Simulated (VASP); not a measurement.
# Sn3GeTe4 (Cmmm) in VASP: notebook

Runs on Sn3GeTe4. Level: PBE. Tasks: relaxation of cell and atoms.

Everything below comes from runs of VASP 6.6.1. Logs are shortened: lines on timing, memory, paths and dates and some standing lists are left out, and cuts for length are marked.

## Step 1: The structure

The structure is orthorhombic, space group Cmmm (No. 65). Conventional cell: a = 8.808 Å, b = 12.456 Å, c = 4.404 Å, α = 90.00°, β = 90.00°, γ = 90.00°. Around Ge (site symmetry mmm) lie 6 Te at 3.11 Å. Sn (site symmetry 2/m) has 6 Te at 3.11 Å as nearest neighbours. Sn (site symmetry mmm) has 6 Te at 3.11 Å as nearest neighbours. Around Te (site symmetry m2m) lie 1 Ge at 3.11 Å and 5 Sn at 3.11 Å. Te (site symmetry 2mm) has 2 Ge at 3.11 Å and 4 Sn at 3.11 Å as nearest neighbours.

The cell was built by a generator and needn't be a form met in nature.

## Step 2: Relaxation of cell and atoms, PBE

The input, INCAR:

```
SYSTEM = Sn3GeTe4
ALGO = Normal
EDIFF = 1E-6
EDIFFG = -0.01
ENCUT = 600
GGA = PE
IBRION = 2
ISIF = 3
ISMEAR = 0
KPAR = 4
LASPH = .True.
LCHARG = .False.
LREAL = .False.
LWAVE = .False.
NELM = 80
NSW = 90
PREC = Accurate
SIGMA = 0.03
```

The input, KPOINTS:

```
k-points
0
Gamma
  6 6 6
  0 0 0
```

The input, POSCAR:

```
Sn3GeTe4
1.0
   -6.2280335200      6.2280335200      0.0000000000
   -6.2280335200      0.0000000000      6.2280335200
    0.0000000000      6.2280335200      6.2280335200
Ge Sn Te
2 6 8
Direct
    0.0000000000      0.0000000000      0.0000000000
    0.5000000000      0.0000000000      0.0000000000
    0.0000000000      0.5000000000      0.0000000000
    0.0000000000      0.0000000000      0.5000000000
    0.5000000000      0.5000000000      0.0000000000
    0.5000000000      0.0000000000      0.5000000000
    0.0000000000      0.5000000000      0.5000000000
    0.5000000000      0.5000000000      0.5000000000
    0.7500000000      0.7500000000      0.7500000000
    0.2500000000      0.7500000000      0.7500000000
    0.7500000000      0.2500000000      0.7500000000
    0.7500000000      0.7500000000      0.2500000000
    0.2500000000      0.2500000000      0.7500000000
    0.2500000000      0.7500000000      0.2500000000
    0.7500000000      0.2500000000      0.2500000000
    0.2500000000      0.2500000000      0.2500000000
```

Potentials or basis: VASP PAW PBE potentials, release 64 (Ge_d, Sn_d, Te).

Launch:

```bash
$ cat potpaw_PBE.64/Ge_d/POTCAR potpaw_PBE.64/Sn_d/POTCAR potpaw_PBE.64/Te/POTCAR > POTCAR
$ mpirun -np 4 vasp_std > vasp.out
```

OUTCAR:

```text
SYSTEM = Sn3GeTe4
   EDIFF = 1E-6
   EDIFFG = -0.01
   ENCUT = 600
   GGA = PE
   IBRION = 2
   ISIF = 3
   ISMEAR = 0
   LASPH = .True.
   LREAL = .False.
   NELM = 80
   NSW = 90
   PREC = Accurate

 ion  position               nearest neighbor table
   1  0.000  0.000  0.000-  10 3.11  11 3.11  12 3.11  13 3.11  14 3.11  15 3.11
   2  0.500  0.000  0.000-   9 3.11  11 3.11  12 3.11  13 3.11  14 3.11  16 3.11
   3  0.000  0.500  0.000-   9 3.11  10 3.11  12 3.11  13 3.11  15 3.11  16 3.11
   4  0.000  0.000  0.500-   9 3.11  10 3.11  11 3.11  14 3.11  15 3.11  16 3.11
   5  0.500  0.500  0.000-   9 3.11  10 3.11  11 3.11  14 3.11  15 3.11  16 3.11
   6  0.500  0.000  0.500-   9 3.11  10 3.11  12 3.11  13 3.11  15 3.11  16 3.11
[... 8 lines left out ...]
  15  0.750  0.250  0.250-   1 3.11   3 3.11   4 3.11   5 3.11   6 3.11   8 3.11
  16  0.250  0.250  0.250-   2 3.11   3 3.11   4 3.11   5 3.11   6 3.11   7 3.11

  LATTYP: Found a face centered cubic cell.
 ALAT       =    12.4560670400

  Lattice vectors:

 A1 = (  -6.2280335200,   6.2280335200,   0.0000000000)
 A2 = (  -6.2280335200,   0.0000000000,   6.2280335200)
 A3 = (   0.0000000000,   6.2280335200,   6.2280335200)

Analysis of symmetry for initial positions (statically):
=====================================================================
 Subroutine PRICEL returns following result:

  LATTYP: Found a base centered orthorhombic cell.
 ALAT       =     8.8077694709
 B/A-ratio  =     1.4142135624
 C/A-ratio  =     0.5000000000

  Lattice vectors:

 A1 = (  -3.1140167600,  -3.1140167600,  -6.2280335200)
 A2 = (  -3.1140167600,  -3.1140167600,   6.2280335200)
 A3 = (  -3.1140167600,   3.1140167600,   0.0000000000)

   2 primitive cells build up your supercell.

 Routine SETGRP: Setting up the symmetry group for a
 face centered cubic supercell.

 Subroutine GETGRP returns: Found  8 space group operations
 (whereof  8 operations were pure point group operations)
 out of a pool of 48 trial point group operations.

The static configuration has the point symmetry D_2h.

Analysis of symmetry for dynamics (positions and initial velocities):
=====================================================================
 Subroutine PRICEL returns following result:

  LATTYP: Found a base centered orthorhombic cell.
 ALAT       =     8.8077694709
 B/A-ratio  =     1.4142135624
 C/A-ratio  =     0.5000000000

  Lattice vectors:

 A1 = (  -3.1140167600,  -3.1140167600,  -6.2280335200)
 A2 = (  -3.1140167600,  -3.1140167600,   6.2280335200)
 A3 = (  -3.1140167600,   3.1140167600,   0.0000000000)

   2 primitive cells build up your supercell.

 Routine SETGRP: Setting up the symmetry group for a
 face centered cubic supercell.

 Subroutine GETGRP returns: Found  8 space group operations
 (whereof  8 operations were pure point group operations)
 out of a pool of 48 trial point group operations.

The dynamic configuration has the point symmetry D_2h.

 Subroutine INISYM returns: Found  8 space group operations
 (whereof  8 operations are pure point group operations),
 and found     2 'primitive' translations

----------------------------------------------------------------------------------------

                                     Primitive cell

  volume of cell :     241.5755

  direct lattice vectors                    reciprocal lattice vectors
    -3.114016760 -3.114016760 -6.228033520    -0.080282163 -0.080282163 -0.080282163
    -3.114016760 -3.114016760  6.228033520    -0.080282163 -0.080282163  0.080282163
    -3.114016760  3.114016760  0.000000000    -0.160564325  0.160564325  0.000000000

  length of vectors
     7.627752112  7.627752112  4.403884735     0.139052785  0.139052785  0.227072246

  position of ions in fractional coordinates (direct lattice)
     0.000000000  0.000000000  0.000000000
     0.000000000  0.500000000  0.500000000
     0.500000000  0.000000000  0.500000000
     0.500000000  0.500000000  0.000000000
     0.250000000  0.750000000  0.000000000
     0.250000000  0.250000000  0.500000000
     0.750000000  0.750000000  0.500000000
     0.750000000  0.250000000  0.000000000

  ion indices of the primitive-cell ions
   primitive index   ion index
                 1           1
                 2           3
                 3           4
                 4           7
                 5           9
                 6          11
                 7          12
                 8          15

----------------------------------------------------------------------------------------

 KPOINTS: k-points

Automatic generation of k-mesh.
 Grid dimensions read from file:
 generate k-points for:    6    6    6

 Generating k-lattice:

  Cartesian coordinates                     Fractional coordinates (reciprocal lattice)
    -0.013380360  0.013380360 -0.013380360     0.166666667  0.000000000  0.000000000
    -0.013380360 -0.013380360  0.013380360     0.000000000  0.166666667  0.000000000
     0.013380360  0.013380360  0.013380360     0.000000000  0.000000000  0.166666667

  Length of vectors
     0.023175464  0.023175464  0.023175464

  Shift w.r.t. Gamma in fractional coordinates (k-lattice)
     0.000000000  0.000000000  0.000000000

 Subroutine IBZKPT returns following result:
 ===========================================

 Found     46 irreducible k-points:

 Following reciprocal coordinates:
            Coordinates               Weight
  0.000000  0.000000  0.000000      1.000000
  0.166667  0.000000  0.000000      4.000000
  0.000000  0.166667  0.000000      4.000000
  0.333333  0.000000  0.000000      4.000000
  0.000000  0.333333  0.000000      4.000000
  0.500000  0.000000  0.000000      2.000000
[... 16 lines left out ...]
  0.000000 -0.166667  0.166667      2.000000
 -0.333333 -0.166667 -0.166667      2.000000
 [... further k-points ...]
   k-points           NKPTS =     46   k-points in BZ     NKDIM =     46   number of bands    NBANDS=     96
   number of dos      NEDOS =    301   number of ions     NIONS =     16
   total plane-waves  NPLWV = 343000
   dimension x,y,z NGX =    70 NGY =   70 NGZ =   70
   dimension x,y,z NGXF=   140 NGYF=  140 NGZF=  140
   ions per type =               2   6   8
   NGX,Y,Z   is equivalent  to a cutoff of  13.21, 13.21, 13.21 a.u.
   NGXF,Y,Z  is equivalent  to a cutoff of  26.42, 26.42, 26.42 a.u.
 SYSTEM =  Sn3GeTe4
   PREC   = accura    normal or accurate (medium, high low for compatibility)
   ISTART =      0    job   : 0-new  1-cont  2-samecut
   ICHARG =      2    charge: 1-file 2-atom 10-const
   ISPIN  =      1    spin polarized calculation?
   LNONCOLLINEAR =      F non collinear calculations
   LSORBIT =      F    spin-orbit coupling
   LASPH  =      T    aspherical Exc in radial PAW
   ENCUT  =  600.0 eV  44.10 Ry    6.64 a.u.  17.59 17.59 17.59*2*pi/ulx,y,z
   NELM   =     80;   NELMIN=  2; NELMDL= -5     # of ELM steps
   EDIFF  = 0.1E-05   stopping-criterion for ELM
   LREAL  =      F    real-space projection
   EDIFFG = -.1E-01   stopping-criterion for IOM
   NSW    =     90    number of steps for IOM
   IBRION =      2    ionic relax: 0-MD 1-quasi-New 2-CG
   NFREE  =      1    steps in history (QN), initial steepest desc. (CG)
   ISIF   =      3    stress and relaxation
   ISYM   =      2    0-nonsym 1-usesym 2-fastsym
   POTIM  = 0.5000    time-step for ionic-motion
   TEBEG  =    0.0;   TEEND  =   0.0 temperature during run
   PSTRESS=    0.0 pullay stress
   NELECT =     160.0000    total number of electrons
   NUPDOWN=      -1.0000    fix difference up-down
   EMIN   =  10.00;   EMAX   =-10.00  energy-range for DOS
   EFERMI =   0.00;   METHOD = LEGACY
   ISMEAR =     0;   SIGMA  =   0.03  broadening in eV -4-tet -1-fermi 0-gaus
   EFERMI_NEDOS =   21; number of points for ismear=-14 and -15
   IALGO  =     38    algorithm
   IMIX   =      4    mixing-type and parameters
     AMIX     =   0.40;   BMIX     =  1.00
     AMIX_MAG =   1.60;   BMIX_MAG =  1.00
  volume/ion in A,a.u.               =      30.20       203.78
  Fermi-wavevector in a.u.,A,eV,Ry     =   1.132628  2.140356 17.454176  1.282846
  Thomas-Fermi vector in A             =   2.269329
   LORBIT       =      0    0 simple, 1 ext, 2 COOP (PROOUT), +10 PAW based schemes
   GGA     = PE    functional components
   LHFCALC =     F    Hartree Fock is set to
   AEXX    =    0.0000 exact exchange contribution
   IVDW    =     0    specifies the selected vdW correction
   LEPSILON=     F    determine dielectric tensor
   LRPA    =     F    only Hartree local field effects (RPA)
 conjugate gradient relaxation of ions
 non-spin polarized calculation
 Gauss-broadening in eV      SIGMA  =   0.03
  energy-cutoff  :      600.00
  volume of cell :      483.15
 maximum number of plane-waves:     16160
   NGX = 35   NGY = 35   NGZ = 35

--------------------------------------- Ionic step        1  -------------------------------------------

 number of electron     160.0000051 magnetization

 Free energy of the ion-electron system (eV)
  ---------------------------------------------------
  ext. energy  EPLUGINS =         0.00000000
  ---------------------------------------------------
  free energy    TOTEN  =       -60.54199358 eV

  energy without entropy =      -60.54169102  energy(sigma->0) =      -60.54184230

------------------------ aborting loop because EDIFF is reached ----------------------------------------

  FORCE on cell =-STRESS in cart. coord.  units (eV):
  Direction    XX          YY          ZZ          XY          YZ          ZX
  --------------------------------------------------------------------------------------
  -------------------------------------------------------------------------------------
  Total        6.1677063      6.1677063      6.1365450     -0.0508634      0.0000000      0.0000000
  in kB       20.4527375     20.4527375     20.3494037     -0.1686683      0.0000000      0.0000000
  external PRESSURE =      20.4182929 kB  Pullay stress =       0.0000000 kB
[... 285 lines left out ...]
  energy  without entropy=      -60.8290718402  energy(sigma->0) =      -60.82919465

--------------------------------------- Ionic step        7  -------------------------------------------

 number of electron     160.0000009 magnetization

 Free energy of the ion-electron system (eV)
  ---------------------------------------------------
  ext. energy  EPLUGINS =         0.00000000
  ---------------------------------------------------
  free energy    TOTEN  =       -60.82940955 eV

  energy without entropy =      -60.82916334  energy(sigma->0) =      -60.82928645

 E-fermi :   6.3579     XC(G=0):  -9.3845

 val. band max:        6.3504193461   @ k =   0.0000   0.0000   0.0000
 cond. band min:       6.3600885941   @ k =   0.0000   0.0000   0.0000
 fundamental gap:      0.0096692480
 Fermi energy:         6.3578585777

 k-point     1 :       0.0000    0.0000    0.0000
  band No.  band energies     occupation
      1     -18.9667      2.00000
      2     -18.9662      2.00000
      3     -18.9661      2.00000
      4     -18.9651      2.00000
      5     -18.9627      2.00000
      6     -18.9626      2.00000
[... 2269 lines left out ...]
     91       8.3315      0.00000
     92       8.5331      0.00000

 [... further k-points ...]

 [bands above 92 left out]

------------------------ aborting loop because EDIFF is reached ----------------------------------------

  FORCE on cell =-STRESS in cart. coord.  units (eV):
  Direction    XX          YY          ZZ          XY          YZ          ZX
  --------------------------------------------------------------------------------------
  -------------------------------------------------------------------------------------
  Total        0.0913313      0.0913313      0.0742983      0.0569436      0.0000000      0.0000000
  in kB        0.2907748      0.2907748      0.2365463      0.1812934      0.0000000      0.0000000
  external PRESSURE =       0.2726986 kB  Pullay stress =       0.0000000 kB
[... 31 lines left out ...]
  FREE ENERGIE OF THE ION-ELECTRON SYSTEM (eV)
  ---------------------------------------------------
  free  energy   TOTEN  =       -60.8294095513 eV

  energy  without entropy=      -60.8291633395  energy(sigma->0) =      -60.82928645

 reached required accuracy - stopping structural energy minimisation
```

Wall time 51 min (4 MPI ranks of Intel Xeon 6975P-C (Granite Rapids), shared host); peak memory 2.2 GiB.

Results:

```yaml
Free_energy: -60.8294 eV
Relaxed_volume: 31.45 Å³/atom
Relaxed_cell: a = 8.927 Å, b = 8.928 Å, c = 8.928 Å, α = 60.02°, β = 60.00°, γ = 60.00°
Space_group_after_relaxing_to_0.05_Å: Cmmm (No. 65)
Energy_gained_by_relaxing: 18.0 meV/atom
Ionic_steps: 7
Pressure_after_relaxing: 0.0 GPa
Band_gap_on_the_k_mesh: 0.01 eV
```

Step by step:
| step | energy change (eV) | largest force (eV/Å) | pressure (GPa) | volume (Å³) |
| --- | --- | --- | --- | --- |
| 1 | 0.0000 | 0.5462 | 2.04 | 483.15 |
| 2 | -0.1889 | 0.3505 | -0.53 | 510.56 |
| 3 | -0.1905 | 0.3658 | -0.33 | 508.08 |
| 4 | -0.2324 | 0.2778 | -0.24 | 506.55 |
| 5 | -0.2870 | 0.0078 | 0.09 | 501.97 |
| 6 | -0.2873 | 0.0043 | -0.05 | 503.76 |
| 7 | -0.2874 | 0.0019 | 0.03 | 503.24 |

Final structure:
```yaml
crystal:
  lattice:
    - [-6.31223, 6.31223, 0.00000]
    - [-6.31339, -0.00116, 6.31274]
    - [0.00116, 6.31339, 6.31274]
  atoms:
    - { symbol: Ge, position: [0.00000, 0.00000, 0.00000] }
    - { symbol: Ge, position: [0.50000, 0.00000, 0.00000] }
    - { symbol: Sn, position: [0.00000, 0.50000, 0.00000] }
    - { symbol: Sn, position: [0.00000, 0.00000, 0.50000] }
    - { symbol: Sn, position: [0.50000, 0.50000, 0.00000] }
    - { symbol: Sn, position: [0.50000, 0.00000, 0.50000] }
    - { symbol: Sn, position: [0.00000, 0.50000, 0.50000] }
    - { symbol: Sn, position: [0.50000, 0.50000, 0.50000] }
    - { symbol: Te, position: [0.74401, 0.75599, 0.75599] }
    - { symbol: Te, position: [0.24401, 0.75599, 0.75599] }
    - { symbol: Te, position: [0.75000, 0.23801, 0.76199] }
    - { symbol: Te, position: [0.75000, 0.76199, 0.23801] }
    - { symbol: Te, position: [0.25000, 0.23801, 0.76199] }
    - { symbol: Te, position: [0.25000, 0.76199, 0.23801] }
    - { symbol: Te, position: [0.75599, 0.24401, 0.24401] }
    - { symbol: Te, position: [0.25599, 0.24401, 0.24401] }
```

Levels at points of the mesh, in eV from the valence-band top:
```
           k point  band 78  band 79  band 80  band 81  band 82  band 83
(0.00, 0.00, 0.00)    -0.40    -0.01     0.00     0.01     0.03     0.14
(0.50, 0.00, 0.00)    -1.89    -1.03    -1.03     1.48     1.48     1.50
(0.00, 0.50, 0.00)    -1.89    -1.24    -0.81     1.38     1.39     1.48
(0.50, 0.50, 0.00)    -0.94    -0.82    -0.82     0.71     0.71     0.80
(0.00, 0.50, 0.50)    -0.95    -0.93    -0.71     0.60     0.69     0.71
```

Caveat: spin-orbit coupling is left out, which moves the levels of the heavy elements. A k mesh can miss the band edges.

(Part 1 of 2 ends here.)
